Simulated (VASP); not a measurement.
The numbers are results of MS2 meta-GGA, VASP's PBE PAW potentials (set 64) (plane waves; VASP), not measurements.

The input files of a VASP run:

### POSCAR
```
IrO2
1
    4.4021938083     0.0000000000     0.0000000000
    0.0000000000     4.4021938083     0.0000000000
    0.0000000000     0.0000000000     3.1089521253
Ir O
2 4
Direct
  1.0000000000   1.0000000000   1.0000000000
  0.5000000000   0.5000000000   0.5000000000
  0.3088370948   0.3088370948   0.0000000000
  0.8088370948   0.1911629052   0.5000000000
  0.1911629052   0.8088370948   0.5000000000
  0.6911629052   0.6911629052   1.0000000000
```

### KPOINTS
```
kpoints
0
Gamma
  7 7 10
```

### INCAR
```
# general
SYSTEM =IrO2
PREC   =Accurate
ENCUT  =520
LREAL  =.FALSE.
LASPH  =.TRUE.

# electronic loop
EDIFF  =1E-7
NELM   =100
ALGO   =Normal
LMAXMIX=6
LMIXTAU=.TRUE.

# smearing
ISMEAR =1
SIGMA  =0.1

# functional
METAGGA=MS2

# ions
IBRION =2
NSW    =30
ISIF   =4
EDIFFG =-0.01

# output
LWAVE  =.FALSE.
LCHARG =.FALSE.
```

POTCAR, in this order: Ir O (PBE.64 set). Program: vasp_std.

Output of the run:

**OSZICAR**
```
       N       E                     dE             d eps       ncg     rms          rms(c)
DAV:   1     0.466871639971E+03    0.46687E+03   -0.20782E+04  3016   0.162E+03
DAV:   2     0.501779653089E+01   -0.46185E+03   -0.45256E+03  3030   0.477E+02
DAV:   3    -0.526044967746E+02   -0.57622E+02   -0.56363E+02  4553   0.159E+02
DAV:   4    -0.547474073893E+02   -0.21429E+01   -0.21268E+01  3645   0.304E+01
DAV:   5    -0.548073277492E+02   -0.59920E-01   -0.59848E-01  3941   0.530E+00    0.508E+01
DAV:   6    -0.142136983921E+02    0.40594E+02   -0.39725E+01  4446   0.556E+01    0.270E+01
DAV:   7    -0.203555668815E+02   -0.61419E+01   -0.93962E+00  3258   0.339E+01    0.191E+01
DAV:   8    -0.129876354694E+02    0.73679E+01   -0.56718E+00  3162   0.271E+01    0.583E+00
DAV:   9    -0.152709483998E+02   -0.22833E+01   -0.46725E+00  3286   0.220E+01    0.175E+00
DAV:  10    -0.152674267782E+02    0.35216E-02   -0.11600E-01  3784   0.304E+00    0.170E+00
DAV:  11    -0.152559743139E+02    0.11452E-01   -0.24406E-03  3918   0.447E-01    0.159E+00
DAV:  12    -0.152131323588E+02    0.42842E-01   -0.66414E-02  3818   0.194E+00    0.111E+00
DAV:  13    -0.152144003797E+02   -0.12680E-02   -0.12240E-01  4193   0.271E+00    0.880E-01
DAV:  14    -0.152133774129E+02    0.10230E-02   -0.30085E-03  3559   0.630E-01    0.795E-01
DAV:  15    -0.152129067968E+02    0.47062E-03   -0.11628E-04  3992   0.835E-02    0.774E-01
DAV:  16    -0.152088919301E+02    0.40149E-02   -0.23793E-02  4473   0.144E+00    0.234E-01
DAV:  17    -0.152090026500E+02   -0.11072E-03   -0.19587E-03  4465   0.379E-01    0.895E-02
DAV:  18    -0.152099346834E+02   -0.93203E-03   -0.25698E-03  4529   0.473E-01    0.238E-01
DAV:  19    -0.152093068073E+02    0.62788E-03   -0.12316E-03  4462   0.346E-01    0.121E-01
DAV:  20    -0.152091729575E+02    0.13385E-03   -0.40729E-04  3950   0.161E-01    0.807E-02
DAV:  21    -0.152091534850E+02    0.19472E-04   -0.93961E-05  4135   0.929E-02    0.944E-02
DAV:  22    -0.152091702199E+02   -0.16735E-04   -0.21938E-05  3980   0.507E-02    0.592E-02
DAV:  23    -0.152091660740E+02    0.41459E-05   -0.19423E-05  4517   0.432E-02    0.286E-02
DAV:  24    -0.152091664763E+02   -0.40234E-06   -0.71308E-07  3208   0.832E-03    0.197E-02
DAV:  25    -0.152091661171E+02    0.35921E-06   -0.32626E-07  2737   0.544E-03    0.980E-03
DAV:  26    -0.152091665121E+02   -0.39504E-06   -0.47124E-07  2896   0.878E-03    0.109E-03
DAV:  27    -0.152091665280E+02   -0.15834E-07   -0.10498E-07  1621   0.302E-03
   1 F= -.15209167E+02 E0= -.15209469E+02  d E =-.152092E+02
       N       E                     dE             d eps       ncg     rms          rms(c)
DAV:   1    -0.152396968760E+02   -0.30530E-01   -0.52347E+00  3002   0.182E+01    0.217E+00
DAV:   2    -0.152019425396E+02    0.37754E-01   -0.20506E-01  3995   0.429E+00    0.131E+00
DAV:   3    -0.152035309314E+02   -0.15884E-02   -0.51243E-02  3747   0.221E+00    0.437E-01
DAV:   4    -0.152025051421E+02    0.10258E-02   -0.19060E-02  3059   0.141E+00    0.134E-01
DAV:   5    -0.152059150241E+02   -0.34099E-02   -0.94610E-03  3065   0.102E+00    0.607E-02
DAV:   6    -0.152061912084E+02   -0.27618E-03   -0.10780E-03  3219   0.357E-01    0.377E-02
DAV:   7    -0.152061526992E+02    0.38509E-04   -0.11194E-04  3472   0.122E-01    0.167E-02
DAV:   8    -0.152061527401E+02   -0.40877E-07   -0.35642E-05  3214   0.688E-02    0.103E-02
DAV:   9    -0.152061577655E+02   -0.50254E-05   -0.10683E-05  3172   0.386E-02    0.304E-03
DAV:  10    -0.152061578932E+02   -0.12775E-06   -0.89665E-07  3642   0.942E-03    0.134E-03
DAV:  11    -0.152061585816E+02   -0.68840E-06   -0.80959E-07  3242   0.998E-03    0.111E-03
DAV:  12    -0.152061580966E+02    0.48499E-06   -0.26743E-07  2166   0.618E-03    0.488E-04
DAV:  13    -0.152061581226E+02   -0.26018E-07   -0.30311E-08  1609   0.220E-03
   2 F= -.15206158E+02 E0= -.15206036E+02  d E =0.300841E-02
       N       E                     dE             d eps       ncg     rms          rms(c)
DAV:   1    -0.152279066953E+02   -0.21749E-01   -0.15001E+00  3000   0.978E+00    0.115E+00
DAV:   2    -0.152171403358E+02    0.10766E-01   -0.59040E-02  3989   0.232E+00    0.698E-01
DAV:   3    -0.152181056111E+02   -0.96528E-03   -0.13767E-02  3734   0.115E+00    0.244E-01
DAV:   4    -0.152173097204E+02    0.79589E-03   -0.52227E-03  3045   0.735E-01    0.722E-02
DAV:   5    -0.152184298772E+02   -0.11202E-02   -0.30619E-03  3044   0.578E-01    0.341E-02
DAV:   6    -0.152185041620E+02   -0.74285E-04   -0.28886E-04  3228   0.186E-01    0.183E-02
DAV:   7    -0.152185034089E+02    0.75311E-06   -0.27084E-05  3689   0.592E-02    0.860E-03
DAV:   8    -0.152184998634E+02    0.35455E-05   -0.92840E-06  3220   0.370E-02    0.526E-03
DAV:   9    -0.152185018502E+02   -0.19868E-05   -0.45031E-06  3145   0.254E-02    0.154E-03
DAV:  10    -0.152185014560E+02    0.39423E-06   -0.51881E-07  3268   0.825E-03    0.609E-04
DAV:  11    -0.152185015190E+02   -0.62955E-07   -0.15883E-07  1678   0.482E-03
   3 F= -.15218502E+02 E0= -.15218603E+02  d E =-.933499E-02
       N       E                     dE             d eps       ncg     rms          rms(c)
DAV:   1    -0.152157206130E+02    0.27808E-02   -0.20862E+00  3000   0.115E+01    0.625E-01
DAV:   2    -0.152207005464E+02   -0.49799E-02   -0.76571E-02  3289   0.256E+00    0.385E-01
DAV:   3    -0.152229057853E+02   -0.22052E-02   -0.78862E-03  3332   0.857E-01    0.235E-01
DAV:   4    -0.152222518768E+02    0.65391E-03   -0.40349E-03  3561   0.603E-01    0.734E-02
DAV:   5    -0.152229766834E+02   -0.72481E-03   -0.21226E-03  3108   0.461E-01    0.263E-02
DAV:   6    -0.152229568482E+02    0.19835E-04   -0.10016E-04  3443   0.107E-01    0.139E-02
DAV:   7    -0.152229545154E+02    0.23327E-05   -0.17185E-05  3333   0.480E-02    0.480E-03
DAV:   8    -0.152229501783E+02    0.43371E-05   -0.73896E-06  3069   0.320E-02    0.251E-03
DAV:   9    -0.152229493936E+02    0.78478E-06   -0.25620E-06  3084   0.183E-02    0.105E-03
DAV:  10    -0.152229485773E+02    0.81628E-06   -0.27151E-07  2418   0.580E-03    0.594E-04
DAV:  11    -0.152229485662E+02    0.11059E-07   -0.19103E-08  1571   0.153E-03
   4 F= -.15222949E+02 E0= -.15223049E+02  d E =-.444705E-02
```

OUTCAR:
```
------------------------ aborting loop because EDIFF is reached ----------------------------------------
  FORCE on cell =-STRESS in cart. coord.  units (eV):
  Direction    XX          YY          ZZ          XY          YZ          ZX
  --------------------------------------------------------------------------------------
  Total        7.7562209      7.7562209      7.7212574      0.0000000      0.0000000      0.0000000
  in kB      206.2568586    206.2568586    205.3270931      0.0000000      0.0000000      0.0000000
  external PRESSURE =     205.9469367 kB  Pullay stress =       0.0000000 kB
  volume of cell :       60.25
      direct lattice vectors                 reciprocal lattice vectors
     4.377654762  0.000000000  0.000000000     0.228432815  0.000000000  0.000000000
    -0.000000000  4.377654762  0.000000000    -0.000000000  0.228432815  0.000000000
     0.000000000  0.000000000  3.143904422     0.000000000  0.000000000  0.318075827
 POSITION                                       TOTAL-FORCE (eV/Angst)
 -----------------------------------------------------------------------------------
      0.00000      0.00000      3.14390        -0.000000      0.000000     -0.000000
      2.18883      2.18883      1.57195        -0.000000      0.000000     -0.000000
      1.35693      1.35693      3.14390        -0.002936     -0.002936     -0.000000
      3.54576      0.83190      1.57195        -0.002936      0.002936      0.000000
      0.83190      3.54576      1.57195         0.002936     -0.002936     -0.000000
      3.02072      3.02072      0.00000         0.002936      0.002936      0.000000
 -----------------------------------------------------------------------------------
    total drift:                                0.000000      0.000000      0.000000
  FREE ENERGIE OF THE ION-ELECTRON SYSTEM (eV)
  ---------------------------------------------------
  free  energy   TOTEN  =       -15.2229485662 eV

  energy  without entropy=      -15.2232486526  energy(sigma->0) =      -15.22304860

 reached required accuracy - stopping structural energy minimisation
```
(Selected blocks of OUTCAR.)

### CONTCAR
```
IrO2
   1.00000000000000
     4.3776547621021900    0.0000000000000000    0.0000000000000000
    -0.0000000000000000    4.3776547621021900    0.0000000000000000
     0.0000000000000000    0.0000000000000000    3.1439044222236188
  Ir              O
     2     4
Direct
     0.0000000000000000    0.0000000000000000    1.0000000000000000
     0.5000000000000000    0.5000000000000000    0.5000000000000000
     0.3099677624664883    0.3099677624664883    1.0000000000000000
     0.8099677624664884    0.1900322375335117    0.5000000000000000
     0.1900322375335117    0.8099677624664884    0.5000000000000000
     0.6900322375335116    0.6900322375335116    0.0000000000000000
```

The compound is IrO2 in the rutile structure. This cell is one point of a volume scan, at 0.94 of the reference volume. Symmetry was kept, so distortions that lower it aren't found.
